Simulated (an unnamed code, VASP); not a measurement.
# BaO (Fm-3m) in two plane-wave programs

Aim: how closely do two programs agree when they are given the same cell, functional and k mesh? The cell is taken from a series of runs on this material, whose earlier steps may have relaxed, scaled, displaced or heated it; both programs get it as it stands.

Program: the unnamed code. Level of theory: plane waves, with VASP 6.6.1 beside it; LDA. Results are calculated unless marked as measured.

### Step 1. Set-up

It takes space group Fm-3m (No. 225, cubic). Conventional cell: a = 5.490 Å, b = 5.490 Å, c = 5.490 Å, α = 90.00°, β = 90.00°, γ = 90.00°. Nearest to Ba lie 6 O at 2.75 Å. Nearest to O lie 6 Ba at 2.75 Å. Farther neighbours and most contacts between anions are not listed.

As a file:

```
Ba O
1.0
     0.00000    2.74519    2.74519
     2.74519    0.00000    2.74519
     2.74519    2.74519    0.00000
Ba O
1 1
Direct
  0.00000 0.00000 0.00000
  0.50000 0.50000 0.50000
```

### Step 2. VASP: relaxation of cell and atoms, LDA

The relaxed volume is the usual yardstick between codes: in a stiff, nearly cubic crystal its relative difference is about their pressure difference at one cell divided by the bulk modulus.

Lines of VASP's logs that name or quote its potential files are left out.

Contents of INCAR:

```
SYSTEM = BaO
PREC = Accurate
ENCUT = 600
EDIFF = 1E-6
ISMEAR = 0
SIGMA = 0.01
LREAL = .False.
LASPH = .True.
NELM = 60
ALGO = Normal
ISIF = 3
LWAVE = .False.
LCHARG = .False.
GGA = CA
IBRION = 2
NSW = 80
EDIFFG = -0.005
```

Contents of POSCAR:

```
BaO
1.0
    0.0000000000      2.7451891000      2.7451891000
    2.7451891000      0.0000000000      2.7451891000
    2.7451891000      2.7451891000      0.0000000000
Ba O
1 1
Direct
    0.0000000000      0.0000000000      0.0000000000
    0.5000000000      0.5000000000      0.5000000000
```

Contents of KPOINTS:

```
Automatic mesh
0
Gamma
  9 9 9
  0 0 0
```

PAW data sets: Ba_sv and O (LDA family, release 64).

Run with:

```sh
mpirun -np 1 vasp_std > vasp.out
```

Numbers of over 12 decimals in the logs are rounded to 6 here.

The program printed:

```text
[banner, memory and clock lines left out]
POSCAR found type information on POSCAR BaO
 POSCAR found :  2 types and       2 ions
 LDA part: xc-table for (Slater(with rela. corr.)+CA(PZ))
 , standard interpolation
 POSCAR, INCAR and KPOINTS ok, starting setup
 FFT: planning ... GRIDC
 FFT: planning ... GRID_SOFT
 FFT: planning ... GRID
 WAVECAR not read
 entering main loop
N       E                     dE             d eps       ncg     rms          rms(c)
DAV:   1     0.940293126387E+02    0.94029E+02   -0.88293E+03   840   0.140E+03
DAV:   2    -0.109573880312E+02   -0.10499E+03   -0.93507E+02  1236   0.242E+02
DAV:   3    -0.156106828205E+02   -0.46533E+01   -0.46034E+01  1076   0.547E+01
DAV:   4    -0.156908378327E+02   -0.80155E-01   -0.80112E-01  1060   0.710E+00
DAV:   5    -0.156922840308E+02   -0.14462E-02   -0.14462E-02  1072   0.787E-01    0.950E+00
DAV:   6    -0.134164985940E+02    0.22758E+01   -0.12952E+01   952   0.274E+01    0.666E+00
DAV:   7    -0.131681530644E+02    0.24835E+00   -0.10878E+00   948   0.878E+00    0.227E+00
DAV:   8    -0.131117997451E+02    0.56353E-01   -0.10998E-01   936   0.336E+00    0.547E-01
DAV:   9    -0.131123109555E+02   -0.51121E-03   -0.59522E-03  1180   0.626E-01    0.187E-01
DAV:  10    -0.131124920579E+02   -0.18110E-03   -0.11835E-03   932   0.320E-01    0.552E-02
DAV:  11    -0.131123982270E+02    0.93831E-04   -0.25629E-04   988   0.150E-01    0.108E-02
DAV:  12    -0.131124013329E+02   -0.31059E-05   -0.18410E-05   992   0.391E-02    0.907E-03
DAV:  13    -0.131123987351E+02    0.25978E-05   -0.91679E-06  1068   0.248E-02    0.253E-03
DAV:  14    -0.131123987083E+02    0.26804E-07   -0.47170E-07   492   0.691E-03
   1 F= -.13112399E+02 E0= -.13112399E+02  d E =-.131124E+02
       N       E                     dE             d eps       ncg     rms          rms(c)
DAV:   1    -0.131244565244E+02   -0.12058E-01   -0.26966E-01   900   0.489E+00    0.795E-01
DAV:   2    -0.131154607749E+02    0.89957E-02   -0.49004E-02   884   0.180E+00    0.261E-01
DAV:   3    -0.131131655890E+02    0.22952E-02   -0.64602E-03   956   0.746E-01    0.131E-01
DAV:   4    -0.131126840876E+02    0.48150E-03   -0.29169E-03  1200   0.416E-01    0.408E-02
DAV:   5    -0.131126879903E+02   -0.39027E-05   -0.17381E-05  1004   0.439E-02    0.374E-02
DAV:   6    -0.131127216312E+02   -0.33641E-04   -0.58938E-05   972   0.651E-02    0.134E-02
DAV:   7    -0.131127190714E+02    0.25598E-05   -0.68261E-06   936   0.218E-02    0.910E-03
DAV:   8    -0.131127195408E+02   -0.46942E-06   -0.95751E-07   572   0.899E-03
   2 F= -.13112720E+02 E0= -.13112720E+02  d E =-.320833E-03
       N       E                     dE             d eps       ncg     rms          rms(c)
DAV:   1    -0.131144170358E+02   -0.16980E-02   -0.35420E-02   900   0.177E+00    0.287E-01
DAV:   2    -0.131132346128E+02    0.11824E-02   -0.64830E-03   876   0.653E-01    0.943E-02
DAV:   3    -0.131129348863E+02    0.29973E-03   -0.84876E-04   948   0.270E-01    0.483E-02
DAV:   4    -0.131128706850E+02    0.64201E-04   -0.38746E-04  1192   0.152E-01    0.146E-02
DAV:   5    -0.131128713092E+02   -0.62420E-06   -0.22824E-06   976   0.159E-02
   3 F= -.13112871E+02 E0= -.13112871E+02  d E =-.472601E-03
[... lines that VASP prints between these steps are left out, but for these:]
 reached required accuracy - stopping structural energy minimisation
```

From OUTCAR (step 2):

```text
 ion  position               nearest neighbor table
   1  0.000  0.000  0.000-   2 2.75   2 2.75   2 2.75   2 2.75   2 2.75   2 2.75
   2  0.500  0.500  0.500-   1 2.75   1 2.75   1 2.75   1 2.75   1 2.75   1 2.75

----------------------------------------------------------------------------------------

  volume of cell :      41.3758

  direct lattice vectors                    reciprocal lattice vectors
     0.000000000  2.745189100  2.745189100    -0.182136815  0.182136815  0.182136815
     2.745189100  0.000000000  2.745189100     0.182136815 -0.182136815  0.182136815
     2.745189100  2.745189100  0.000000000     0.182136815  0.182136815 -0.182136815

 Following reciprocal coordinates:
            Coordinates               Weight
  0.000000  0.000000  0.000000      1.000000
  0.111111  0.000000  0.000000      8.000000
  0.222222  0.000000  0.000000      8.000000
  0.333333  0.000000  0.000000      8.000000
  0.444444  0.000000  0.000000      8.000000
  0.111111  0.111111  0.000000      6.000000
  0.222222  0.111111  0.000000     24.000000
  0.333333  0.111111  0.000000     24.000000
  0.444444  0.111111  0.000000     24.000000
 -0.444444  0.111111  0.000000     24.000000
 -0.333333  0.111111  0.000000     24.000000
 -0.222222  0.111111  0.000000     24.000000
 -0.111111  0.111111  0.000000     12.000000
  0.222222  0.222222  0.000000      6.000000
  0.333333  0.222222  0.000000     24.000000
  0.444444  0.222222  0.000000     24.000000
 -0.444444  0.222222  0.000000     24.000000
 -0.333333  0.222222  0.000000     24.000000
 -0.222222  0.222222  0.000000     12.000000
  0.333333  0.333333  0.000000      6.000000
  0.444444  0.333333  0.000000     24.000000
 -0.444444  0.333333  0.000000     24.000000
 -0.333333  0.333333  0.000000     12.000000
  0.444444  0.444444  0.000000      6.000000
 [... further k-points ...]
   k-points           NKPTS =     35   k-points in BZ     NKDIM =     35   number of bands    NBANDS=     12
[...]
2     -13.7778      2.00000
      3      -8.7240      2.00000
      4      -8.6762      2.00000
      5      -8.6481      2.00000
      6      -0.0984      2.00000
      7       0.2842      2.00000
      8       0.4024      2.00000
      9       6.2762      0.00000
     10       8.0390      0.00000
     11       9.0925      0.00000
     12       9.8463      0.00000

 k-point    10 :      -0.4444    0.1111    0.0000
  band No.  band energies     occupation
      1     -23.6691      2.00000
      2     -13.8420      2.00000
      3      -8.8352      2.00000
      4      -8.6422      2.00000
      5      -8.6015      2.00000
      6      -0.2275      2.00000
      7       0.1871      2.00000
      8       0.3705      2.00000
      9       6.6263      0.00000
     10       8.1588      0.00000
     11       9.0683      0.00000
     12      10.2251      0.00000

 k-point    11 :      -0.3333    0.1111    0.0000
  band No.  band energies     occupation
      1     -23.7158      2.00000
      2     -13.7324      2.00000
      3      -8.8544      2.00000
      4      -8.5688      2.00000
      5      -8.5252      2.00000
      6      -0.1705      2.00000
      7       0.1858      2.00000
      8       0.6944      2.00000
      9       6.3492      0.00000
     10       8.0834      0.00000
     11       8.3259      0.00000
     12       9.4265      0.00000

 k-point    12 :      -0.2222    0.1111    0.0000
  band No.  band energies     occupation
      1     -23.8084      2.00000
      2     -13.5041      2.00000
      3      -8.7656      2.00000
      4      -8.4913      2.00000
      5      -8.4539      2.00000
      6       0.1179      2.00000
      7       0.4032      2.00000
      8       1.0716      2.00000
      9       5.9829      0.00000
     10       7.3524      0.00000
     11       7.4097      0.00000
     12       8.3925      0.00000

 [... further k-points ...]

------------------------ aborting loop because EDIFF is reached ----------------------------------------

  FORCE on cell =-STRESS in cart. coord.  units (eV):
  Direction    XX          YY          ZZ          XY          YZ          ZX
  --------------------------------------------------------------------------------------
  augment    -0.92354    -0.92354    -0.92354    -0.00001    -0.00001    -0.00001
  -------------------------------------------------------------------------------------
  Total        0.0093345      0.0093345      0.0093345      0.0000000      0.0000000     -0.0000000
  in kB        0.3638646      0.3638646      0.3638646      0.0000000      0.0000000     -0.0000000
  external PRESSURE =       0.3638646 kB  Pullay stress =       0.0000000 kB

 VOLUME and BASIS-vectors are now :
 -----------------------------------------------------------------------------
  energy-cutoff  :      600.00
  volume of cell :       41.10
      direct lattice vectors                 reciprocal lattice vectors
    -0.000000000  2.739118946  2.739118946    -0.182540448  0.182540448  0.182540448
     2.739118946 -0.000000000  2.739118946     0.182540448 -0.182540448  0.182540448
     2.739118946  2.739118946  0.000000000     0.182540448  0.182540448 -0.182540448

 POSITION                                       TOTAL-FORCE (eV/Angst)
 -----------------------------------------------------------------------------------
      0.00000     -0.00000      0.00000        -0.000000      0.000000      0.000000
      2.73912      2.73912      2.73912         0.000000     -0.000000     -0.000000
 -----------------------------------------------------------------------------------
    total drift:                                0.000000     -0.000000      0.000000

  FREE ENERGIE OF THE ION-ELECTRON SYSTEM (eV)
  ---------------------------------------------------
  free  energy   TOTEN  =       -13.1128713092 eV

  energy  without entropy=      -13.1128713092  energy(sigma->0) =      -13.11287131

 reached required accuracy - stopping structural energy minimisation

[... 12 further parts left out ...]
```

CONTCAR:

```
BaO
   1.00000000000000
    -0.0000000000000000    2.7391189458976397    2.7391189458976397
     2.7391189458976397   -0.0000000000000000    2.7391189458976397
     2.7391189458976397    2.7391189458976397    0.0000000000000000
  Ba              O
     1     1
Direct
     0.0000000000000000    0.0000000000000000    0.0000000000000000
     0.5000000000000000    0.5000000000000000    0.5000000000000000
```

### Step 3. The unnamed code: relaxation of cell and atoms, LDA

The unnamed code runs on its default PAW (the set named soft_2) files.

The same cell, functional (in two slightly different forms) and mesh now go to the unnamed code.

Contents of input.yaml:

```yaml
crystal:
  lattice:
    - [0.0, 2.7451891, 2.7451891]
    - [2.7451891, 0.0, 2.7451891]
    - [2.7451891, 2.7451891, 0.0]
  atoms:
    - { symbol: Ba, position: [0.0, 0.0, 0.0] }
    - { symbol: O, position: [0.5, 0.5, 0.5] }
basis:
  ecutwfc: 420
  xc_grid: 2
hamiltonian:
  xc: lda
kpoints:
  mp_grid: { grid: [9, 9, 9] }
scf:
  occupations: { method: fixed }
  max_iter: 100
relax:
  f_tol: 0.005
  max_steps: 60
  cell: {}
output:
  forces: true
  stress: true
checkpoint:
  write: "../cell.run"
  compress: false
  write_wavefunctions: false
  write_every: 100000
```

Run with:

```sh
dft run input.yaml --threads 4 --pin off --max-ram 14131MiB --backend cpu --events-out ev --progress --plain --runs-dir out
```

The program printed:

```text
Engine: dft, aarch64-unknown-linux-gnu
Pseudopotentials: kind: paw
Pseudopotential: Ba, paw, valence charge 10, recommended cutoff 420 eV (normal), Ba.paw
Pseudopotential: O, paw, valence charge 6, recommended cutoff 420 eV (normal), O.paw
Functional definition: SPW92
  exchange = slater_x
  correlation = pw_c
Crystal: 2 atoms, lattice volume = 41.376 Å³
Basis set: ecut = 420 eV, 869 PW (Γ), exchange–correlation on 54×54×54 points (8 copies of the dense FFT grid, shifted against one another)
Bands: 12, of which v1, the nominal top of the filled ones, is band 8 counted from 1 (7 counted from 0)
Symmetry: 48 space group operations
Space group: Fm-3m (ITA 225), of the structure as read, at distance tolerance 3.5e-5 Å
k-points: 35 of 729
Non-local potential: Ba, projectors of the file, l = 0: 3, l = 1: 2, l = 2: 2, l = 3: 2
Non-local potential: O, projectors of the file, l = 0: 2, l = 1: 2, l = 2: 1
PAW form: soft (Blöchl's): semilocal exchange-correlation on the pseudo side does not see the compensation charge
PAW frozen core: Ba, regenerated for the run's functional, and the local potential with it (the file was generated under x = pbe(κ = 0.804, μ = 0.219515), c = pbe(β = 0.066725))
PAW frozen core: O, regenerated for the run's functional, and the local potential with it (the file was generated under x = pbe(κ = 0.804, μ = 0.219515), c = pbe(β = 0.066725))
PAW one-centre angular grid: Ba, 194 points (default); XC on 64 Gauss nodes
PAW one-centre angular grid: O, 110 points (default); XC on 64 Gauss nodes
Initial density: superposition of atomic densities (neutral atoms: chi_scale 0, normalization atom), corrected by the library's trained network
Initial wavefunctions: pseudopotential atomic-orbital guess
Functional: x = slater, c = lda
SCF iter   1: F=—  HF=-6337.612914 eV  |F-HF|=—  |Δ(HF+E_count)|=         —  Δρ=1.46e-2  dr2=9.63e-2  ethr=1.77e-3  ⟨swp⟩=4.8  Hψ=2458  notcnv=0  defer=60
preconditioner: auto → none  [insulator: Δε(μ)=1.643 eV  Ē_g=13.109 eV  n_scr=14 (ndim 8)  ℏωp=21.6 eV  f_vac=0.000  ε∞_Penn≈3.7]
SCF iter   2: F=—  HF=-6337.618022 eV  |F-HF|=—  |Δ(HF+E_count)|=   5.11e-3  Δρ=1.81e-2  dr2=1.22e-1  ethr=6.02e-4  ⟨swp⟩=2.6  Hψ=1046  notcnv=0  defer=64
SCF iter   3: F=—  HF=-6337.591891 eV  |F-HF|=—  |Δ(HF+E_count)|=   2.61e-2  Δρ=2.50e-3  dr2=1.18e-3  ethr=6.02e-4  ⟨swp⟩=2.6  Hψ=617  notcnv=0  defer=63
SCF iter   4: F=—  HF=-6337.591559 eV  |F-HF|=—  |Δ(HF+E_count)|=   3.33e-4  Δρ=3.68e-4  dr2=3.90e-5  ethr=7.36e-6  ⟨swp⟩=2.4  Hψ=604  notcnv=0  defer=67
SCF iter   5: F=—  HF=-6337.591550 eV  |F-HF|=—  |Δ(HF+E_count)|=   8.72e-6  Δρ=4.68e-5  dr2=5.35e-7  ethr=2.44e-7  ⟨swp⟩=2.0  Hψ=537  notcnv=0  defer=60
SCF iter   6: F=-6337.591550 eV  HF=-6337.591550 eV  |F-HF|=8.60e-10  |Δ(HF+E_count)|=   1.65e-7  Δρ=4.51e-6  dr2=4.28e-9  ethr=6.25e-10  ⟨swp⟩=5.0  Hψ=1606  notcnv=0
SCF 1 converged in 6 iterations: F = -6337.591550 eV  dr2 = 4.28e-9
  greatest PAW one-centre occupation: 0.956 electrons in one spin orbital (limit 2), on the Ba atom at site 0 (counted from 0), in its partial waves of l = 0
relax step   1: F+E_penalty+E_count = -6337.59154974 eV  Δ(F+E_penalty+E_count) = +0.000e0 eV  max|allowed force component| = 6.797e-29 eV/Å  Δτ_max = 0.0000 Å  P = -2.482 GPa  Ω = 41.376 Å³  (6 SCF iters, dr2 threshold 1.00e-7 eV, accepted)
[...]
relax step   4: F+E_penalty+E_count = -6337.60425182 eV  Δ(F+E_penalty+E_count) = -3.980e-4 eV  max|allowed force component| = 3.195e-29 eV/Å  Δτ_max = 0.0000 Å  P = -0.008 GPa  Ω = 40.168 Å³  energy of the carried Pulay correction = +3.074e-3 eV  (4 SCF iters, dr2 threshold 1.73e-7 eV, accepted)
[...]
relax step   5: F+E_penalty+E_count = -6337.60161857 eV  Δ(F+E_penalty+E_count) = +2.633e-3 eV  max|allowed force component| = 2.840e-29 eV/Å  Δτ_max = 0.0000 Å  P = -0.120 GPa  Ω = 40.168 Å³  stress off target by 1.20e-1 GPa  SCF on the basis re-selected at this cell (its energy is not comparable with the rows above)  (6 SCF iters)
[...]
relax step   6: F+E_penalty+E_count = -6337.60177364 eV  Δ(F+E_penalty+E_count) = -1.551e-4 eV  max|allowed force component| = 3.694e-29 eV/Å  Δτ_max = 0.0000 Å  P = -0.004 GPa  Ω = 40.115 Å³  energy of the carried Pulay correction = +1.347e-4 eV  (4 SCF iters, dr2 threshold 3.57e-8 eV, accepted)
[...]
relax step   7: F+E_penalty+E_count = -6337.60157970 eV  Δ(F+E_penalty+E_count) = +1.939e-4 eV  max|allowed force component| = 4.234e-29 eV/Å  Δτ_max = 0.0000 Å  P = -0.008 GPa  Ω = 40.115 Å³  stress off target by 7.52e-3 GPa  SCF on the basis re-selected at this cell (its energy is not comparable with the rows above)  (7 SCF iters)
basis re-selected at this cell: Δ(F+E_penalty+E_count) = +1.939e-4 eV, ΔP = -0.003 GPa vs the last step (what re-selecting the basis moved, of the pressure what is left beyond the Pulay correction that the steps carried, after the strain that the cell walked since its last selection, with what the two solves' SCF thresholds leave and, on support functions, any second-order correction that the steps lacked; it is no m [...]
SCF converged after 7 iterations
Free energy (F): -6337.601580 eV
Harris-Foulkes:  -6337.601580 eV  (|F-HF|=1.27e-11)
Internal energy: -6337.601580 eV  (E = F + TS)
E sigma→0 (E₀):  -6337.601580 eV
Fermi energy:    8.976928 eV
--- Per-component energies (eV) ---
  E_band       = -8.014812
  E_kinetic    = 345.208342
  E_local      = -539.240937  (includes V_loc(G=0)·N_el)
  E_nonlocal   = 110.212640
  E_hartree    = 191.388237
  E_xc         = -241.652371
  E_vxc        = -232.006886  (∫ρ·V_xc dr)
  E_paw        = -5204.478159  (= ΣΔE_a)
  E_vpaw       = -74.966983  (= ΣTr[D̂ρ^β])
  E_aug_tail   = 0.002454  (compensation charges beyond the density's cutoff)
  E_ewald      = -999.421223
  E_core_change = 0.379437  (= ΣΔE_core)
  E_smearing   = -0.000000  (= −TS)
  E_closure    = -0.000000  (closes the sum)
  Σ components = -6337.601580   (vs F -6337.601580, Δ=0.00e0)
--- Forces (eV/Å), atoms counted from 1 ---
  atom   1  Ba    -0.00000000     0.00000000     0.00000000
  atom   2  O      0.00000000    -0.00000000    -0.00000000
  max |Σ_I F_I| component: 7.52e-29 eV/Å
--- Stress (GPa, compression-positive) ---
       -0.007522      -0.000000      -0.000000
       -0.000000      -0.007522      -0.000000
       -0.000000      -0.000000      -0.007522
  P = ⅓ Tr σ = -0.0075 GPa (-0.075 kbar)
--- Relaxed structure (5 steps of the walk, 4 accepted, 2 SCFs on fresh bases) ---
  F+E_penalty+E_count = -6337.60157970 eV   max|allowed force component| = 4.234e-29 eV/Å   (the final SCF, on the basis selected at the relaxed cell)
  cell:  # Å, volume = 40.1151 Å³
    - [0, 2.717019, 2.717019]
    - [2.717019, 0, 2.717019]
    - [2.717019, 2.717019, 0]
  atoms:
    - { symbol: Ba, position: [0, 0, 0] }
    - { symbol: O, position: [0.500000, 0.500000, 0.500000] }
```

It took 2.5 s on 4 threads of Arm Neoverse V1, shared host; peak memory 0.31 GiB.

In the SCF lines HF is the Harris–Foulkes energy and dr2 the Hartree energy of the density residual, in eV; the loop may stop once dr2 is under the threshold and the program's other checks hold. Hψ counts applications of the Hamiltonian.

### Step 4. Side by side

Known differences besides the potentials themselves: the two LDA forms differ slightly; fixed occupations in the unnamed code, narrow Gaussian smearing in VASP; the cutoff is 420 eV in the unnamed code and 600 eV in VASP; VASP's log shows a relativistic correction to its local exchange, the unnamed code's none; the unnamed code adds a Pulay correction to the stress that steers its cell, VASP none. Total energies have different zeros and are not compared.

Compared:

```
                                         quantity  unnamed  VASP  difference
                                      volume (Å³)   40.12  41.10     -2.40 %
edge a after relaxation, in the typed setting (Å)   3.842  3.874     -0.81 %
```

### Step 5. What came out

```
difference in volume (relaxation of cell and atoms, LDA) : -2.4 %
```

The difference in volume is -2.4 % (relaxation of cell and atoms, LDA), beyond the 1.2 % picked in this series as the mark of a large difference, as far as the stopping tolerances let one tell. What causes the difference of the relaxation of cell and atoms, LDA pair stays open here. How closely two codes agree says nothing of how well the functional describes the real material.

[Lines on the potential files, build, host, timing and source positions are cut from VASP's logs without a mark.]

[Logs are printed without paths, hosts, clocks, repeated set-up lines and the standing remarks that a program may print on its own settings, such as how far it seeks lower states.]

[Hosts, paths, dates, database ids (printed as entryN), source tags and the programs' standing remarks are cut or masked in the printed files.]

[VASP runs that did not converge can be left out without a line of their own.]
